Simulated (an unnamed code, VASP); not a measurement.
# Cross-check of WSeS between VASP and the unnamed code

Aim: how closely do two programs agree when they are given the same cell, functional and k mesh? The structure shown is the start of the unnamed-code relaxation below; VASP solves that cell, so the two are compared at the walk's first step.

Program: the unnamed code. Level of theory: plane waves, with VASP 6.6.1 beside it; PBE with D3(BJ). Results are calculated unless marked as measured.

### 1. Set-up

The cell holds 6 atoms: 2 W, 2 S and 2 Se. Cell: a = 3.252 Å, b = 3.253 Å, c = 46.300 Å, α = 90.0°, β = 90.0°, γ = 120.0°. Vacuum lies along c.

### 2. The unnamed code: relaxation, PBE with D3(BJ)

The unnamed code runs on its PAW soft_1 files.

The two programs are compared at the cell with which this relaxation starts, whose forces are those of its first step.

Input file input.yaml:

```yaml
crystal:
  lattice:
    - [3.2525, 0.0, 0.0]
    - [-1.62625, 2.8167476258, 0.0]
    - [0.0, 0.0, 46.3]
  atoms:
    - { symbol: W, position: [0.3333333333, 0.6666666667, 0.4320734341] }
    - { symbol: S, position: [0.6666666667, 0.3333333333, 0.467062635] }
    - { symbol: Se, position: [0.6666666667, 0.3333333333, 0.3970842333] }
    - { symbol: W, position: [0.3333333333, 0.6666666667, 0.5679265659] }
    - { symbol: S, position: [0.6666666667, 0.3333333333, 0.6029157667] }
    - { symbol: Se, position: [0.6666666667, 0.3333333333, 0.532937365] }
  periodic: [true, true, false]
kpoints:
  mp_grid: { grid: [9, 9, 1] }
hamiltonian:
  xc: pbe
  dispersion: d3bj
  pseudopotentials: { kind: paw, paw: { folder: soft_1 } }
scf:
  occupations: { method: fermi_dirac, width: 0.02 }
relax:
  f_tol: 0.01
  max_steps: 100
  cell: {}
output:
  write_density: true
  write_potential: true
  elf: true
  volumetric_format: npy
```

Command:

```bash
$ dft run input.yaml --threads 4 --pin off --max-ram 17510MiB --backend cpu --events-out ev --progress --plain --runs-dir out
```

Numbers of over 12 decimals in the logs are rounded to 6 here.

The log of the run:

```text
Engine: dft, aarch64-unknown-linux-gnu
Pseudopotentials: kind: paw
Pseudopotential: W, paw, valence charge 14, recommended cutoff 420 eV (normal), soft_1/W.paw
Pseudopotential: S, paw, valence charge 6, recommended cutoff 420 eV (normal), soft_1/S.paw
Pseudopotential: Se, paw, valence charge 16, recommended cutoff 420 eV (normal), soft_1/Se.paw
Functional definition: PBE
  parameter kappa = 0.804
  parameter beta = 0.066725
  exchange = pbe_x(kappa = kappa, mu = beta*pi^2/3)
  correlation = pbe_c(beta = beta)
Crystal: 6 atoms, lattice volume = 424.176 Å³
Basis set: ecut = 420 eV, 8435 PW (Γ), exchange–correlation on 48×48×640 points (8 copies of the dense FFT grid, shifted against one another)
Bands: 44, of which v1, the nominal top of the filled ones, is band 36 counted from 1 (35 counted from 0)
Symmetry: 6 space group operations
Space group: P3m1 (ITA 156), of the structure as read, at distance tolerance 7.5e-5 Å
k-points: 12 of 81 (time reversal used)
Non-local potential: W, projectors of the file, l = 0: 3, l = 1: 2, l = 2: 2, l = 3: 1
Non-local potential: S, projectors of the file, l = 0: 2, l = 1: 2, l = 2: 1
Non-local potential: Se, projectors of the file, l = 0: 2, l = 1: 2, l = 2: 3, l = 3: 1
PAW form: soft (Blöchl's): semilocal exchange-correlation on the pseudo side does not see the compensation charge
PAW one-centre angular grid: W, 590 points (default); XC on 64 Gauss nodes
PAW one-centre angular grid: S, 110 points (default); XC on 64 Gauss nodes
PAW one-centre angular grid: Se, 590 points (default); XC on 64 Gauss nodes
Initial density: superposition of atomic densities (neutral atoms: chi_scale 0, normalization atom)
Initial wavefunctions: pseudopotential atomic-orbital guess
Functional: x = pbe(κ = 0.804, μ = 0.219515), c = pbe(β = 0.066725)
SCF iter   1: F=—  HF=-33520.697525 eV  |F-HF|=—  |Δ(HF+E_count)|=         —  Δρ=2.10e-2  dr2=2.64e0  ethr=3.10e-3  ⟨swp⟩=17.9  Hψ=3657  notcnv=0
preconditioner: auto → Resta (q_TF=auto, 2.030 Å⁻¹)  ε∞=2.5  [insulator: Δε(μ)=1.093 eV  Ē_g=8.718 eV  σ=0.020 eV  W_gap=1.00  n_scr=28 (ndim 8)  ℏωp=10.8 eV  f_vac=0.713  D(μ)=0.00/eV (n_scr^D=0)  ε∞_Penn≈2.5  vacuum switching on, ρ_ref=5.5e-3 e/Å³]
SCF iter   2: F=—  HF=-33520.183846 eV  |F-HF|=—  |Δ(HF+E_count)|=   5.14e-1  Δρ=1.00e-2  dr2=1.63e0  ethr=3.10e-3  ⟨swp⟩=4.2  Hψ=1078  notcnv=0  defer=21
preconditioner: auto → LDOS  [insulator: Δε(μ)=0.140 eV  Ē_g=8.462 eV  σ=0.020 eV  W_gap=0.94  n_scr=28 (ndim 8)  ℏωp=10.8 eV  f_vac=0.713  D(μ)=0.10/eV (n_scr^D=2)  ε∞_Penn≈2.6  β→1.0]
SCF iter   3: F=—  HF=-33520.403815 eV  |F-HF|=—  |Δ(HF+E_count)|=   2.20e-1  Δρ=9.79e-3  dr2=3.08e0  ethr=2.26e-3  ⟨swp⟩=4.2  Hψ=1083  notcnv=0  defer=25
SCF iter   4: F=—  HF=-33520.047987 eV  |F-HF|=—  |Δ(HF+E_count)|=   3.56e-1  Δρ=4.09e-3  dr2=3.15e-1  ethr=2.26e-3  ⟨swp⟩=4.2  Hψ=929  notcnv=0  defer=27
SCF iter   5: F=—  HF=-33520.022082 eV  |F-HF|=—  |Δ(HF+E_count)|=   2.59e-2  Δρ=2.01e-3  dr2=9.83e-2  ethr=4.38e-4  ⟨swp⟩=3.8  Hψ=958  notcnv=0  defer=21
SCF iter   6: F=—  HF=-33520.017704 eV  |F-HF|=—  |Δ(HF+E_count)|=   4.38e-3  Δρ=1.23e-3  dr2=4.61e-2  ethr=1.37e-4  ⟨swp⟩=3.8  Hψ=938  notcnv=0  defer=21
SCF iter   7: F=—  HF=-33520.013532 eV  |F-HF|=—  |Δ(HF+E_count)|=   4.17e-3  Δρ=5.45e-4  dr2=3.26e-3  ethr=6.41e-5  ⟨swp⟩=2.8  Hψ=712  notcnv=0  defer=21
SCF iter   8: F=—  HF=-33520.013798 eV  |F-HF|=—  |Δ(HF+E_count)|=   2.66e-4  Δρ=3.08e-4  dr2=1.17e-3  ethr=4.53e-6  ⟨swp⟩=2.9  Hψ=1040  notcnv=0  defer=22
SCF iter   9: F=—  HF=-33520.013709 eV  |F-HF|=—  |Δ(HF+E_count)|=   8.86e-5  Δρ=1.46e-4  dr2=2.48e-4  ethr=1.63e-6  ⟨swp⟩=2.7  Hψ=771  notcnv=0  defer=22
SCF iter  10: F=—  HF=-33520.013678 eV  |F-HF|=—  |Δ(HF+E_count)|=   3.16e-5  Δρ=5.77e-5  dr2=1.56e-5  ethr=3.44e-7  ⟨swp⟩=3.2  Hψ=912  notcnv=0  defer=22
[...]
SCF 1 converged in 15 iterations: F = -33520.013596 eV  dr2 = 1.48e-8
  greatest PAW one-centre occupation: 1.000 electrons in one spin orbital (limit 2), on the Se atom at site 5 (counted from 0), in its partial waves of l = 2
[...]
Crystal: 6 atoms, lattice volume = 415.413 Å³
[...]
preconditioner: auto → Resta (q_TF=auto, 2.037 Å⁻¹)  ε∞=2.6  [insulator: Δε(μ)=1.144 eV  Ē_g=8.548 eV  σ=0.020 eV  W_gap=1.00  n_scr=30 (ndim 8)  ℏωp=10.9 eV  f_vac=0.704  D(μ)=0.00/eV (n_scr^D=0)  ε∞_Penn≈2.6  vacuum switching on, ρ_ref=5.3e-3 e/Å³]
[...]
SCF 6 converged in 8 iterations: F = -33520.384954 eV  dr2 = 2.01e-9
relax step   6: F+E_penalty+E_count = -33520.38495379 eV  Δ(F+E_penalty+E_count) = -2.470e-5 eV  max|allowed force component| = 3.525e-4 eV/Å  Δτ_max = 0.0020 Å  P = -0.000 N/m  Ω = 415.413 Å³  energy of the carried Pulay correction = +6.308e-4 eV  fix = [c, alpha, beta]  reactions: c -0.000 N/m  (8 SCF iters, dr2 threshold 2.89e-9 eV, accepted)
Initial wavefunctions: pseudopotential atomic-orbital guess (no wavefunctions were taken with the density)
iter 1 solved again at ethr=4.12e-7 eV; its pass at ethr=3.10e-3 eV (dr2=2.97e-4 eV) is discarded
SCF iter   1: F=—  HF=-33520.384439 eV  |F-HF|=—  |Δ(HF+E_count)|=         —  Δρ=1.83e-5  dr2=2.40e-7  ethr=4.12e-7  ⟨swp⟩=6.2  Hψ=5932  notcnv=0
eigensolver tolerance schedule: the retry pair's looser diagonalisation over-reported the residual by 1236.03 of it (diagonalisation noise at 0.20 of the residual, at the tolerance the schedule requests for it); recorded, not acted on — ethr = c·dr2/N_el stays at c = 1.0e-1
SCF iter   2: F=—  HF=-33520.384345 eV  |F-HF|=—  |Δ(HF+E_count)|=   9.43e-5  Δρ=9.52e-6  dr2=1.06e-7  ethr=3.33e-10  ⟨swp⟩=5.3  Hψ=1789  notcnv=0
SCF iter   3: F=—  HF=-33520.384345 eV  |F-HF|=—  |Δ(HF+E_count)|=   6.34e-8  Δρ=4.30e-6  dr2=9.92e-8  ethr=1.47e-10  ⟨swp⟩=3.1  Hψ=930  notcnv=0
SCF iter   4: F=—  HF=-33520.384345 eV  |F-HF|=—  |Δ(HF+E_count)|=   2.66e-9  Δρ=9.63e-7  dr2=2.65e-8  ethr=1.38e-10  ⟨swp⟩=2.4  Hψ=633  notcnv=0
SCF iter   5: F=—  HF=-33520.384345 eV  |F-HF|=—  |Δ(HF+E_count)|=   1.43e-9  Δρ=4.98e-7  dr2=1.90e-9  ethr=3.68e-11  ⟨swp⟩=2.9  Hψ=903  notcnv=0
SCF iter   6: F=—  HF=-33520.384345 eV  |F-HF|=—  |Δ(HF+E_count)|=  4.00e-10  Δρ=2.65e-7  dr2=1.85e-10  ethr=2.64e-12  ⟨swp⟩=3.2  Hψ=903  notcnv=0
SCF iter   7: F=—  HF=-33520.384345 eV  |F-HF|=—  |Δ(HF+E_count)|=  1.60e-10  Δρ=8.83e-8  dr2=1.87e-10  ethr=1.00e-12  ⟨swp⟩=3.2  Hψ=889  notcnv=0
SCF iter   8: F=—  HF=-33520.384345 eV  |F-HF|=—  |Δ(HF+E_count)|=  4.37e-11  Δρ=5.45e-8  dr2=3.71e-11  ethr=1.00e-12  ⟨swp⟩=2.2  Hψ=608  notcnv=0
SCF iter   9: F=-33520.384345 eV  HF=-33520.384345 eV  |F-HF|=2.04e-10  |Δ(HF+E_count)|=  1.89e-10  Δρ=1.84e-8  dr2=2.25e-12  ethr=1.00e-12  ⟨swp⟩=12.7  Hψ=3517  notcnv=0
SCF 7 converged in 9 iterations: F = -33520.384345 eV  dr2 = 2.25e-12
relax step   7: F+E_penalty+E_count = -33520.38434491 eV  Δ(F+E_penalty+E_count) = +6.089e-4 eV  max|allowed force component| = 5.088e-4 eV/Å  Δτ_max = 0.0000 Å  P = -0.003 N/m  Ω = 415.413 Å³  fix = [c, alpha, beta]  reactions: c -0.000 N/m  stress off target by 2.77e-3 N/m on what of the cell is left free  SCF on the basis re-selected at this cell (its energy is not comparable with the rows above)  (9 SCF iters)
basis re-selected at this cell: Δ(F+E_penalty+E_count) = +6.089e-4 eV, ΔP = -0.002 N/m vs the last step (what re-selecting the basis moved, of the pressure what is left beyond the Pulay correction that the steps carried, after the strain that the cell walked since its last selection, with what the two solves' SCF thresholds leave and, on support functions, any second-order correction that the steps lacked; it is no m [...]
SCF converged after 9 iterations
Free energy (F): -33520.384345 eV
Harris-Foulkes:  -33520.384345 eV  (|F-HF|=2.04e-10)
Internal energy: -33520.384345 eV  (E = F + TS)
E sigma→0 (E₀):  -33520.384345 eV
Fermi energy:    -4.494505 eV
--- Per-component energies (eV) ---
  E_band       = -2284.089436
  E_kinetic    = 1279.078529
  E_local      = -394133.151626  (includes V_loc(G=0)·N_el)
  E_nonlocal   = -690.218735
  E_hartree    = 196394.860357
  E_xc         = -884.781249
  E_vxc        = -810.846805  (∫ρ·V_xc dr)
  E_paw        = -22632.045858  (= ΣΔE_a)
  E_vpaw       = -718.671377  (= ΣTr[D̂ρ^β])
  E_aug_tail   = -0.000427  (compensation charges beyond the density's cutoff)
  E_ewald      = 187148.075846
  E_disp       = -2.201181  (pairwise vdW)
  E_smearing   = -0.000000  (= −TS)
  E_closure    = -0.000000  (closes the sum)
  Σ components = -33520.384345   (vs F -33520.384345, Δ=0.00e0)
--- Forces (eV/Å), atoms counted from 1 ---
  atom   1  W     -0.00000000     0.00000000     0.00014159
  atom   2  S     -0.00000000     0.00000000     0.00050087
  atom   3  Se     0.00000000    -0.00000000    -0.00016948
  atom   4  W      0.00000000     0.00000000     0.00012764
  atom   5  S      0.00000000    -0.00000000    -0.00009198
  atom   6  Se     0.00000000    -0.00000000    -0.00050883
  max |Σ_I F_I| component: 1.97e-7 eV/Å
--- 2D stress c σ (N/m, compression-positive) ---
       -0.002773       0.000000       0.000000
        0.000000      -0.002773      -0.000000
        0.000000      -0.000000      -0.000000
  P = ½ c Tr σ = -0.0028 N/m
--- Band table (eV; the first three rows and the last of 12) ---
  k-point 0: bands = [... 32 lower, -6.2644, -6.2644, -5.8058, -5.1146, -2.7590, -2.7590, -2.5115 (-2.5115°), -2.5115 (-2.5115°), ... 4 higher]
  k-point 1: bands = [... 32 lower, -6.5166, -6.4170, -5.8155, -5.2372, -3.1710, -2.9344, -2.7765, -2.4136 (-2.4136°), ... 4 higher]
  k-point 2: bands = [... 32 lower, -6.7651, -6.6778, -6.2900, -5.7370, -3.7188, -3.1256, -3.0708, -2.5718, ... 4 higher]
  k-point 11: bands = [... 32 lower, -8.1494, -7.3768, -5.7371, -5.0578, -3.9135, -3.2303, -2.7211, -1.9742, ... 4 higher]
  ° read free of the cell's end (the report's vacuum.weakly_bound_levels)
--- Relaxed structure (6 steps of the walk, 6 accepted, 1 SCFs on fresh bases) ---
  F+E_penalty+E_count = -33520.38434491 eV   max|allowed force component| = 5.088e-4 eV/Å   (the final SCF, on the basis selected at the relaxed cell)
  cell:  # Å, volume = 415.4130 Å³
    - [3.218728, 0.0, 0]
    - [-1.609364, 2.787500, 0]
    - [0, 0, 46.3]
  atoms:
    - { symbol: W, position: [0.333333, 0.666667, 0.427464] }
    - { symbol: S, position: [0.666667, 0.333333, 0.460750] }
    - { symbol: Se, position: [0.666667, 0.333333, 0.390334] }
    - { symbol: W, position: [0.333333, 0.666667, 0.575076] }
    - { symbol: S, position: [0.666667, 0.333333, 0.608411] }
    - { symbol: Se, position: [0.666667, 0.333333, 0.537964] }
```

Wall time 50 s (4 threads of Arm Neoverse V1, shared host); peak memory 0.84 GiB.

### 3. VASP: single point, PBE with D3(BJ), start cell, pair 1

The same cell, functional, mesh and smearing now go to VASP, with its own data sets.

Lines of VASP's logs that name or quote its potential files are left out.

Input file INCAR:

```
SYSTEM = WSeS
PREC = Accurate
ENCUT = 520
EDIFF = 1E-06
NELM = 120
ISMEAR = -1
SIGMA = 0.02
LREAL = .FALSE.
ALGO = Normal
GGA = PE
IVDW = 12
NBANDS = 24
LASPH = .TRUE.
LORBIT = 11
LWAVE = .FALSE.
LCHARG = .FALSE.
ISIF = 2
LDIPOL = .TRUE.
IDIPOL = 3
DIPOL = 0.5 0.5 0.5
LVHAR = .TRUE.
GGA_COMPAT = .FALSE.
EFERMI = MIDGAP
NELMDL = -8
KPAR = 2
```

Input file POSCAR:

```
WSeS
1.0
    3.2525000000      0.0000000000      0.0000000000
   -1.6262500000      2.8167480000      0.0000000000
    0.0000000000      0.0000000000     46.3000000000
W S Se
2 2 2
Direct
    0.3333333333      0.6666666667      0.4320734341
    0.3333333333      0.6666666667      0.5679265659
    0.6666666667      0.3333333333      0.4670626350
    0.6666666667      0.3333333333      0.6029157667
    0.6666666667      0.3333333333      0.3970842333
    0.6666666667      0.3333333333      0.5329373650
```

Input file KPOINTS:

```
Automatic mesh
0
Gamma
9 9 1
0 0 0
```

PAW data sets: W, S and Se (PBE family, release 64).

Command:

```bash
$ mpirun -np 2 vasp_std
```

The log of the run:

```text
[banner, memory and clock lines left out]
running    2 mpi-ranks, on    1 nodes
 distrk:  each k-point on    1 cores,    2 groups
 distr:  one band on    1 cores,    1 groups

 POSCAR found type information on POSCAR W S Se
 POSCAR found :  3 types and       6 ions
 LDA part: xc-table for (Slater+PW92), standard interpolation
 POSCAR, INCAR and KPOINTS ok, starting setup
 FFT: planning ... GRIDC
 FFT: planning ... GRID_SOFT
 FFT: planning ... GRID
 WAVECAR not read
 entering main loop
       N       E                     dE             d eps       ncg     rms          rms(c)
DAV:   1     0.288681022142E+03    0.28868E+03   -0.11813E+04   584   0.109E+03
DAV:   2    -0.544308646771E+01   -0.29412E+03   -0.28281E+03   920   0.206E+02
DAV:   3    -0.462511178275E+02   -0.40808E+02   -0.40559E+02   760   0.911E+01
DAV:   4    -0.473415322024E+02   -0.10904E+01   -0.10828E+01   784   0.186E+01
DAV:   5    -0.473785123977E+02   -0.36980E-01   -0.36949E-01   808   0.306E+00
DAV:   6    -0.473793066660E+02   -0.79427E-03   -0.79400E-03   808   0.496E-01
DAV:   7    -0.473793473454E+02   -0.40679E-04   -0.40679E-04   840   0.977E-02
DAV:   8    -0.473793488398E+02   -0.14944E-05   -0.14944E-05   736   0.154E-02    0.342E+01
DAV:   9    -0.452785844764E+02    0.21008E+01   -0.10145E+01   840   0.171E+01    0.146E+01
DAV:  10    -0.450439364662E+02    0.23465E+00   -0.44216E+00   784   0.122E+01    0.823E+00
DAV:  11    -0.448414715724E+02    0.20246E+00   -0.58623E-01   816   0.572E+00    0.117E+00
DAV:  12    -0.448405268251E+02    0.94475E-03   -0.14656E-01   784   0.204E+00    0.853E-01
DAV:  13    -0.448392609091E+02    0.12659E-02   -0.84548E-03   736   0.589E-01    0.622E-01
DAV:  14    -0.448372076427E+02    0.20533E-02   -0.54882E-03   792   0.404E-01    0.351E-01
[...]
DAV:  23    -0.448370965810E+02   -0.25726E-04   -0.24060E-06   560   0.745E-03    0.587E-03
DAV:  24    -0.448371070251E+02   -0.10444E-04   -0.46299E-07   440   0.362E-03    0.474E-03
DAV:  25    -0.448371180002E+02   -0.10975E-04   -0.38659E-07   448   0.296E-03    0.319E-03
DAV:  26    -0.448371312873E+02   -0.13287E-04   -0.28875E-07   440   0.222E-03    0.276E-03
DAV:  27    -0.448371341709E+02   -0.28836E-05   -0.61254E-08   352   0.127E-03    0.137E-03
DAV:  28    -0.448371359752E+02   -0.18043E-05   -0.29733E-08   312   0.823E-04    0.682E-04
DAV:  29    -0.448371408223E+02   -0.48471E-05   -0.13787E-07   440   0.116E-03    0.724E-04
DAV:  30    -0.448371417963E+02   -0.97399E-06   -0.25151E-08   328   0.716E-04
   1 F= -.47098218E+02 E0= -.47098218E+02  d E =-.411807E-11
```

From OUTCAR (step 3):

```text
ion  position               nearest neighbor table
   1  0.333  0.667  0.432-   5 2.48   5 2.48   3 2.48   3 2.48   5 2.48   3 2.48
   2  0.333  0.667  0.568-   4 2.48   4 2.48   6 2.48   6 2.48   4 2.48   6 2.48
   3  0.667  0.333  0.467-   1 2.48   1 2.48   1 2.48
   4  0.667  0.333  0.603-   2 2.48   2 2.48   2 2.48
   5  0.667  0.333  0.397-   1 2.48   1 2.48   1 2.48
   6  0.667  0.333  0.533-   2 2.48   2 2.48   2 2.48

  LATTYP: Found a hexagonal cell.
 ALAT       =     3.2525000000
 C/A-ratio  =    14.2352036895

 Subroutine GETGRP returns: Found  6 space group operations
 (whereof  6 operations were pure point group operations)

The static configuration has the point symmetry C_3v.

 Found     12 irreducible k-points:

   k-points           NKPTS =     12   k-points in BZ     NKDIM =     12   number of bands    NBANDS=     24

   dimension x,y,z NGX =    24 NGY =   24 NGZ =  350
   dimension x,y,z NGXF=    48 NGYF=   48 NGZF=  700

   ENCUT  =  520.0 eV  38.22 Ry    6.18 a.u.   6.05  6.05 86.09*2*pi/ulx,y,z

   NELECT =      36.0000    total number of electrons

 k-points in reciprocal lattice and weights: Automatic mesh
   0.00000000  0.00000000  0.00000000       0.012
   0.11111111  0.00000000  0.00000000       0.074
   0.22222222 -0.00000000  0.00000000       0.074
   0.33333333  0.00000000  0.00000000       0.074
   0.44444444 -0.00000000  0.00000000       0.074
   0.11111111  0.11111111  0.00000000       0.074
   0.22222222  0.11111111  0.00000000       0.148
   0.33333333  0.11111111  0.00000000       0.148
   0.44444444  0.11111111  0.00000000       0.074
   0.22222222  0.22222222  0.00000000       0.074
   0.33333333  0.22222222  0.00000000       0.148
   0.33333333  0.33333333  0.00000000       0.025

 dipolmoment           0.000000      0.000000      0.051963 electrons x Angstroem

 average (electrostatic) potential at core
       1 -48.5102       2 -48.0725       3 -94.1754       4 -93.7217       5 -61.0168
       6 -60.5829

 E-fermi :  -1.5551

 k-point     1 :       0.0000    0.0000    0.0000
  band No.  band energies     occupation
    ...
     14      -3.9739      2.00000
     15      -3.7334      2.00000
     16      -3.7334      2.00000
     17      -2.9862      2.00000
     18      -2.0127      2.00000
     19      -0.2001      0.00000
     20      -0.2001      0.00000
     21       0.3064      0.00000
     22       0.3064      0.00000
     23       0.6288      0.00000
    ...

 k-point     2 :       0.1111    0.0000    0.0000
  band No.  band energies     occupation
    ...
     14      -4.1320      2.00000
     15      -4.0290      2.00000
     16      -3.4941      2.00000
     17      -3.0148      2.00000
     18      -2.2178      2.00000
     19      -0.4351      0.00000
     20      -0.1553      0.00000
     21       0.0665      0.00000
     22       0.1103      0.00000
     23       0.3541      0.00000
    ...

 k-point     3 :       0.2222   -0.0000    0.0000
  band No.  band energies     occupation
    ...
     14      -4.5688      2.00000
     15      -4.2523      2.00000
     16      -3.6955      2.00000
     17      -3.3927      2.00000
     18      -2.8742      2.00000
     19      -0.7611      0.00000
     20      -0.3423      0.00000
     21      -0.1184      0.00000
     22       0.1153      0.00000
     23       0.1459      0.00000
    ...

 Edisp (eV)   -2.26108

  Total      -1.82623    -1.82623     2.15683    -0.00000     0.00000     0.00000
  in kB      -6.89794    -6.89795     8.14666    -0.00000     0.00000     0.00000
  external pressure =       -1.88 kB  Pullay stress =        0.00 kB

  energy-cutoff  :      520.00
  volume of cell :      424.18
      direct lattice vectors                 reciprocal lattice vectors
     3.252500000  0.000000000  0.000000000     0.307455803  0.177509667  0.000000000
    -1.626250000  2.816748000  0.000000000     0.000000000  0.355019334  0.000000000
     0.000000000  0.000000000 46.300000000     0.000000000  0.000000000  0.021598272

 POSITION                                       TOTAL-FORCE (eV/Angst)
 -----------------------------------------------------------------------------------
     -0.00000      1.87783     20.00500         0.000000     -0.000000      2.603811
     -0.00000      1.87783     26.29500        -0.000000     -0.000000      2.705516
      1.62625      0.93892     21.62500         0.000000     -0.000000     -1.851097
      1.62625      0.93892     27.91500         0.000000      0.000000     -1.301325
      1.62625      0.93892     18.38500        -0.000000     -0.000000     -1.357932
      1.62625      0.93892     24.67500        -0.000000     -0.000000     -0.798972
 -----------------------------------------------------------------------------------
    total drift:                               -0.000000     -0.000002     -0.000262

  FREE ENERGIE OF THE ION-ELECTRON SYSTEM (eV)
  ---------------------------------------------------
  free  energy   TOTEN  =       -47.0982179369 eV

  energy  without entropy=      -47.0982179369  energy(sigma->0) =      -47.09821794

 vacuum level on the upper side and lower side of the slab         3.419         2.393

 total charge
# of ion       s       p       d       tot
------------------------------------------
    1        0.546   0.649   4.188   5.383
    2        0.547   0.650   4.186   5.383
    3        1.368   2.321   0.000   3.689
    4        1.360   2.316   0.000   3.676
    5        1.474   2.393   0.080   3.947
    6        1.481   2.396   0.082   3.960
--------------------------------------------------
tot          6.776  10.725   8.537  26.038

[... 3 further parts left out ...]
```

This run has no spin polarisation, so a moment on W, if there is one, isn't seen. The data set W keeps the semicore shell frozen, which is cheaper and a little less accurate.

(Part 1 of 2 ends here.)

[Lines on the potential files, build, host, timing and source positions are cut from VASP's logs without a mark.]

[Logs are printed without paths, hosts, clocks, repeated set-up lines and the standing remarks that a program may print on its own settings, such as how far it seeks lower states.]

[Hosts, paths, dates, database ids (printed as entryN), source tags and the programs' standing remarks are cut or masked in the printed files.]

[VASP runs that did not converge can be left out without a line of their own.]
